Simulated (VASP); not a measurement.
# PrS2 (C2/m) in VASP: single point with PBE

Aim: the single point of PrS2 with PBE.

All numbers are computed with VASP 6.6.1; they aren't measurements. Logs are shortened: lines on timing, memory, paths and dates and some standing lists are left out, and cuts for length are marked.

## 1. The cell of the first run

The structure is monoclinic, space group C2/m (No. 12). The conventional cell has a = 6.800 Å, b = 4.168 Å, c = 4.794 Å, α = 90.00°, β = 90.04°, γ = 90.00°. Within 3.3 Å of Pr (site symmetry 2/m) lie 6 S at 2.54 to 2.81 Å. S (site symmetry m) has 3 Pr at 2.54 to 2.81 Å and 3 S at 3.03 to 3.26 Å within 3.3 Å.

## 2. Single point, PBE, collinear spin, ferromagnetic start

File INCAR:

```
  PREC = Accurate
  ENCUT = 520
  EDIFF = 1E-7
  ISMEAR = -1
  SIGMA = 0.05
  LREAL = False
  LASPH = True
  NELM = 150
  ALGO = Normal
  ISIF = 2
  LWAVE = False
  LCHARG = False
  ISPIN = 2
  MAGMOM = 3.5 0 0
  LORBIT = 11
  LMAXMIX = 6
  GGA = PE
  NBANDS = 24
```

File KPOINTS:

```
Automatic mesh
0
Gamma
  8 8 6
```

File POSCAR:

```
PrS2
1.0
    3.3998319200     -2.0841646000      0.0000000000
    3.3998319200      2.0841646000      0.0000000000
   -0.0033471800      0.0000000000      4.7944759500
Pr S
1 2
Direct
    0.0000000000      0.0000000000      0.0000000000
    0.6879000000      0.6879000000      0.2889000000
    0.3121000000      0.3121000000      0.7111000000
```

Potentials or basis: VASP PAW PBE potentials, release 64 (Pr, S).

The run is started by

```bash
> cat potpaw_PBE.64/Pr/POTCAR potpaw_PBE.64/S/POTCAR > POTCAR
> mpirun -np 1 vasp_std > vasp.out
```

OUTCAR:

```text
PREC = Accurate
   ENCUT = 520
   EDIFF = 1E-7
   ISMEAR = -1
   LREAL = False
   LASPH = True
   NELM = 150
   ISIF = 2
   ISPIN = 2
   LORBIT = 11
   GGA = PE

 ion  position               nearest neighbor table
   1  0.000  0.000  0.000-   2 2.54   3 2.54   2 2.81   2 2.81   3 2.81   3 2.81
   2  0.688  0.688  0.289-   1 2.54   1 2.81   1 2.81
   3  0.312  0.312  0.711-   1 2.54   1 2.81   1 2.81

  LATTYP: Found a base centered monoclinic cell.
 ALAT       =     6.7996638400
 B/A-ratio  =     0.6130198931
 C/A-ratio  =     0.7051050215
 COS(beta)  =    -0.0006981324

  Lattice vectors:

 A1 = (   3.3998319200,  -2.0841646000,   0.0000000000)
 A2 = (   3.3998319200,   2.0841646000,   0.0000000000)
 A3 = (  -0.0033471800,   0.0000000000,   4.7944759500)

Analysis of symmetry for initial positions (statically):
=====================================================================
 Subroutine PRICEL returns:
 Original cell was already a primitive cell.

 Routine SETGRP: Setting up the symmetry group for a
 base centered monoclinic supercell.

 Subroutine GETGRP returns: Found  4 space group operations
 (whereof  4 operations were pure point group operations)
 out of a pool of  4 trial point group operations.

The static configuration has the point symmetry C_2h.

Analysis of symmetry for dynamics (positions and initial velocities):
=====================================================================
 Subroutine PRICEL returns:
 Original cell was already a primitive cell.

 Routine SETGRP: Setting up the symmetry group for a
 base centered monoclinic supercell.

 Subroutine GETGRP returns: Found  4 space group operations
 (whereof  4 operations were pure point group operations)
 out of a pool of  4 trial point group operations.

The dynamic configuration has the point symmetry C_2h.

Analysis of structural, dynamic, and magnetic symmetry:
=====================================================================
 Subroutine PRICEL returns:
 Original cell was already a primitive cell.

 Routine SETGRP: Setting up the symmetry group for a
 base centered monoclinic supercell.

 Subroutine GETGRP returns: Found  4 space group operations
 (whereof  4 operations were pure point group operations)
 out of a pool of  4 trial point group operations.

The overall configuration has the point symmetry C_2h.

 Subroutine INISYM returns: Found  4 space group operations
 (whereof  4 operations are pure point group operations),
 and found     1 'primitive' translations

----------------------------------------------------------------------------------------

                                     Primitive cell

  volume of cell :      67.9455

  direct lattice vectors                    reciprocal lattice vectors
     3.399831920 -2.084164600  0.000000000     0.147066094 -0.239904276  0.000102672
     3.399831920  2.084164600  0.000000000     0.147066094  0.239904276  0.000102672
    -0.003347180  0.000000000  4.794475950     0.000000000  0.000000000  0.208573369

  length of vectors
     3.987806310  3.987806310  4.794477118     0.281393867  0.281393867  0.208573369

  position of ions in fractional coordinates (direct lattice)
     0.000000000  0.000000000  0.000000000
     0.687900000  0.687900000  0.288900000
     0.312100000  0.312100000  0.711100000

  ion indices of the primitive-cell ions
   primitive index   ion index
                 1           1
                 2           2
                 3           3

----------------------------------------------------------------------------------------

 KPOINTS: Automatic mesh

Automatic generation of k-mesh.
 Grid dimensions read from file:
 generate k-points for:    8    8    6

 Generating k-lattice:

  Cartesian coordinates                     Fractional coordinates (reciprocal lattice)
     0.018383262 -0.029988035  0.000012834     0.125000000  0.000000000 -0.000000000
     0.018383262  0.029988035  0.000012834     0.000000000  0.125000000 -0.000000000
     0.000000000  0.000000000  0.034762228     0.000000000  0.000000000  0.166666667

  Length of vectors
     0.035174233  0.035174233  0.034762228

  Shift w.r.t. Gamma in fractional coordinates (k-lattice)
     0.000000000  0.000000000  0.000000000

 Subroutine IBZKPT returns following result:
 ===========================================

 Found    114 irreducible k-points:

 Following reciprocal coordinates:
            Coordinates               Weight
  0.000000  0.000000  0.000000      1.000000
  0.125000  0.000000 -0.000000      4.000000
  0.250000  0.000000 -0.000000      4.000000
  0.375000 -0.000000 -0.000000      4.000000
  0.500000  0.000000 -0.000000      2.000000
  0.125000  0.125000 -0.000000      2.000000
[... 16 lines left out ...]
  0.125000  0.000000  0.166667      4.000000
  0.250000  0.000000  0.166667      4.000000
 [... further k-points ...]
   k-points           NKPTS =    114   k-points in BZ     NKDIM =    114   number of bands    NBANDS=     24
   number of dos      NEDOS =    301   number of ions     NIONS =      3
   total plane-waves  NPLWV =  32400
   dimension x,y,z NGX =    30 NGY =   30 NGZ =   36
   dimension x,y,z NGXF=    60 NGYF=   60 NGZF=   72
   ions per type =               1   2
   NGX,Y,Z   is equivalent  to a cutoff of  12.51, 12.51, 12.48 a.u.
   NGXF,Y,Z  is equivalent  to a cutoff of  25.01, 25.01, 24.97 a.u.
 SYSTEM =  unknown system
   PREC   = accura    normal or accurate (medium, high low for compatibility)
   ISTART =      0    job   : 0-new  1-cont  2-samecut
   ICHARG =      2    charge: 1-file 2-atom 10-const
   ISPIN  =      2    spin polarized calculation?
   LNONCOLLINEAR =      F non collinear calculations
   LSORBIT =      F    spin-orbit coupling
   LASPH  =      T    aspherical Exc in radial PAW
   ENCUT  =  520.0 eV  38.22 Ry    6.18 a.u.   7.41  7.41  8.91*2*pi/ulx,y,z
   NELM   =    150;   NELMIN=  2; NELMDL= -5     # of ELM steps
   EDIFF  = 0.1E-06   stopping-criterion for ELM
   LREAL  =      F    real-space projection
   EDIFFG = 0.1E-05   stopping-criterion for IOM
   NSW    =      0    number of steps for IOM
   IBRION =     -1    ionic relax: 0-MD 1-quasi-New 2-CG
   NFREE  =      0    steps in history (QN), initial steepest desc. (CG)
   ISIF   =      2    stress and relaxation
   ISYM   =      2    0-nonsym 1-usesym 2-fastsym
   POTIM  = 0.5000    time-step for ionic-motion
   TEBEG  =    0.0;   TEEND  =   0.0 temperature during run
   PSTRESS=    0.0 pullay stress
   NELECT =      25.0000    total number of electrons
   NUPDOWN=      -1.0000    fix difference up-down
   EMIN   =  10.00;   EMAX   =-10.00  energy-range for DOS
   EFERMI =   0.00;   METHOD = LEGACY
   ISMEAR =    -1;   SIGMA  =   0.05  broadening in eV -4-tet -1-fermi 0-gaus
   EFERMI_NEDOS =   21; number of points for ismear=-14 and -15
   IALGO  =     38    algorithm
   IMIX   =      4    mixing-type and parameters
     AMIX     =   0.40;   BMIX     =  1.00
     AMIX_MAG =   1.60;   BMIX_MAG =  1.00
  volume/ion in A,a.u.               =      22.65       152.84
  Fermi-wavevector in a.u.,A,eV,Ry     =   1.173099  2.216836 18.723808  1.376161
  Thomas-Fermi vector in A             =   2.309517
   LORBIT       =     11    0 simple, 1 ext, 2 COOP (PROOUT), +10 PAW based schemes
   GGA     = PE    functional components
   LHFCALC =     F    Hartree Fock is set to
   AEXX    =    0.0000 exact exchange contribution
   IVDW    =     0    specifies the selected vdW correction
   LEPSILON=     F    determine dielectric tensor
   LRPA    =     F    only Hartree local field effects (RPA)
 spin polarized calculation
  energy-cutoff  :      520.00
  volume of cell :       67.95
 maximum number of plane-waves:      1860
 NGX is ok and might be reduce to    30
   NGX = 15   NGY = 15   NGZ = 17

 number of electron      25.0000007 magnetization       1.0077057

 Free energy of the ion-electron system (eV)
  ---------------------------------------------------
  ext. energy  EPLUGINS =         0.00000000
  ---------------------------------------------------
  free energy    TOTEN  =       -17.75442018 eV

  energy without entropy =      -17.73849094  energy(sigma->0) =      -17.74645556

 E-fermi :   5.2298     XC(G=0): -10.0447

 val. band max:        5.1374128587   @ k =   0.0000   0.0000   0.0000
 cond. band min:       5.3185614594   @ k =   0.5000   0.0000  -0.0000
 fundamental gap:      0.1811486007
 Fermi energy:         5.2297914321

 spin component 1

 k-point     1 :       0.0000    0.0000    0.0000
  band No.  band energies     occupation
      1     -30.0542      1.00000
      2     -12.3795      1.00000
      3     -11.9010      1.00000
      4     -11.8318      1.00000
      5      -7.3440      1.00000
      6      -4.7245      1.00000
[... 16 lines left out ...]
     23      10.1583      0.00000
     24      10.6480      0.00000

 k-point     2 :       0.1250    0.0000   -0.0000
  band No.  band energies     occupation
      1     -30.0485      1.00000
      2     -12.3696      1.00000
      3     -11.9806      1.00000
      4     -11.8787      1.00000
      5      -7.1575      1.00000
      6      -4.8892      1.00000
[... 16 lines left out ...]
     23      10.5445      0.00000
     24      11.1199      0.00000

 k-point     3 :       0.2500    0.0000   -0.0000
  band No.  band energies     occupation
      1     -30.0347      1.00000
      2     -12.4335      1.00000
      3     -12.1242      1.00000
      4     -11.9183      1.00000
      5      -6.7392      1.00000
      6      -5.2353      1.00000
[... 16 lines left out ...]
     23      11.2698      0.00000
     24      12.0593      0.00000
[... 514 lines left out ...]
 k-point    23 :       0.1250    0.0000    0.1667
  band No.  band energies     occupation
      1     -30.0481      1.00000
      2     -12.3903      1.00000
      3     -11.9873      1.00000
      4     -11.8768      1.00000
      5      -7.0545      1.00000
      6      -4.9764      1.00000
[... 16 lines left out ...]
     23      10.4199      0.00000
     24      11.4163      0.00000

 k-point    24 :       0.2500    0.0000    0.1667
  band No.  band energies     occupation
      1     -30.0343      1.00000
      2     -12.4256      1.00000
      3     -12.1474      1.00000
      4     -11.9174      1.00000
      5      -6.7860      1.00000
      6      -5.1007      1.00000
[... 16 lines left out ...]
     23      10.6447      0.00000
     24      11.8067      0.00000

 [... further k-points ...]

 spin component 2

 k-point     1 :       0.0000    0.0000    0.0000
  band No.  band energies     occupation
      1     -29.4436      1.00000
      2     -11.9917      1.00000
      3     -11.4681      1.00000
      4     -11.3761      1.00000
      5      -7.4941      1.00000
      6      -4.8351      1.00000
[... 16 lines left out ...]
     23      10.1672      0.00000
     24      10.6865      0.00000

 k-point     2 :       0.1250    0.0000   -0.0000
  band No.  band energies     occupation
      1     -29.4374      1.00000
      2     -11.9822      1.00000
      3     -11.5523      1.00000
      4     -11.4333      1.00000
      5      -7.2949      1.00000
      6      -5.0055      1.00000
[... 16 lines left out ...]
     23      10.5594      0.00000
     24      11.1464      0.00000

 k-point     3 :       0.2500    0.0000   -0.0000
  band No.  band energies     occupation
      1     -29.4225      1.00000
      2     -12.0610      1.00000
      3     -11.6985      1.00000
      4     -11.4789      1.00000
      5      -6.8639      1.00000
      6      -5.3580      1.00000
[... 16 lines left out ...]
     23      11.2776      0.00000
     24      12.0982      0.00000
[... 514 lines left out ...]
 k-point    23 :       0.1250    0.0000    0.1667
  band No.  band energies     occupation
      1     -29.4369      1.00000
      2     -12.0053      1.00000
      3     -11.5619      1.00000
      4     -11.4306      1.00000
      5      -7.1887      1.00000
      6      -5.0883      1.00000
[... 16 lines left out ...]
     23      10.4301      0.00000
     24      11.4705      0.00000

 k-point    24 :       0.2500    0.0000    0.1667
  band No.  band energies     occupation
      1     -29.4221      1.00000
      2     -12.0492      1.00000
      3     -11.7278      1.00000
      4     -11.4777      1.00000
      5      -6.9168      1.00000
      6      -5.2123      1.00000
[... 16 lines left out ...]
     23      10.6565      0.00000
     24      11.8491      0.00000

 [... further k-points ...]

------------------------ aborting loop because EDIFF is reached ----------------------------------------

  FORCE on cell =-STRESS in cart. coord.  units (eV):
  Direction    XX          YY          ZZ          XY          YZ          ZX
  --------------------------------------------------------------------------------------
  -------------------------------------------------------------------------------------
  Total        5.1213151      1.8842285      3.8236383      0.0000000      0.0000000     -2.8148513
  in kB      120.7623277     44.4307406     90.1626748      0.0000000      0.0000000    -66.3751370
  external PRESSURE =      85.1185810 kB  Pullay stress =       0.0000000 kB

 VOLUME and BASIS-vectors are now :
 -----------------------------------------------------------------------------
  energy-cutoff  :      520.00
  volume of cell :       67.95
      direct lattice vectors                 reciprocal lattice vectors
     3.399831920 -2.084164600  0.000000000     0.147066094 -0.239904276  0.000102672
     3.399831920  2.084164600  0.000000000     0.147066094  0.239904276  0.000102672
    -0.003347180  0.000000000  4.794475950     0.000000000  0.000000000  0.208573369

 POSITION                                       TOTAL-FORCE (eV/Angst)
 -----------------------------------------------------------------------------------
      0.00000      0.00000      0.00000        -0.000000      0.000000      0.000000
      4.67652      0.00000      1.38512        -0.995740      0.000000     -0.725471
      2.11979      0.00000      3.40935         0.995740      0.000000      0.725471
 -----------------------------------------------------------------------------------
    total drift:                                0.000000      0.000000      0.000000

  FREE ENERGIE OF THE ION-ELECTRON SYSTEM (eV)
  ---------------------------------------------------
  free  energy   TOTEN  =       -17.7544201750 eV

  energy  without entropy=      -17.7384909441  energy(sigma->0) =      -17.74645556

 total charge

# of ion       s       p       d       f       tot
--------------------------------------------------
    1        1.958   5.371   0.606   1.999   9.934
    2        1.365   2.390   0.000   0.000   3.755
    3        1.365   2.390   0.000   0.000   3.755
--------------------------------------------------
tot          4.687  10.151   0.606   1.999  17.444

 magnetization (x)

# of ion       s       p       d       f       tot
--------------------------------------------------
    1       -0.012  -0.040   0.010   1.328   1.287
    2       -0.006  -0.122   0.000   0.000  -0.127
    3       -0.006  -0.122   0.000   0.000  -0.127
--------------------------------------------------
tot         -0.023  -0.283   0.010   1.328   1.033
```

It took 8.8 min on 1 thread of Intel Xeon 6975P-C (Granite Rapids), shared host; peak memory 0.44 GiB.

Results:

```
Free energy                                           : -17.7544 eV
Pressure                                              : 8.5 GPa
Largest force                                         : 1.232 eV/Å
Band gap on the k mesh                                : 0.18 eV (least direct gap 0.21 eV)
Net moment                                            : 1.01 μB per cell
Site moments                                          : Pr +1.29; S -0.13 μB
Valence electrons inside the program's atomic spheres : Pr 9.93; S 3.75
```

Forces on the atoms (eV/Å):
```
Pr   0.000  0.000  0.000
S   -0.996  0.000 -0.725
S    0.996  0.000  0.725
```

Stress tensor (GPa, compression positive):
```
12.08  0.00 -6.64
 0.00  4.44  0.00
-6.64  0.00  9.02
```

Caveat: the magnetic or orbital state may not be the lowest; the stress differs along the axes, from 4 to 12 GPa; semilocal functionals underestimate gaps, and a narrow one can read as zero; spin-orbit coupling is left out, which moves the levels of the heavy elements; semilocal functionals describe open f shells poorly, which spoils levels, moments and volumes; forces of over 1 eV/Å act on the atoms, so gaps and moduli don't describe the material at rest.
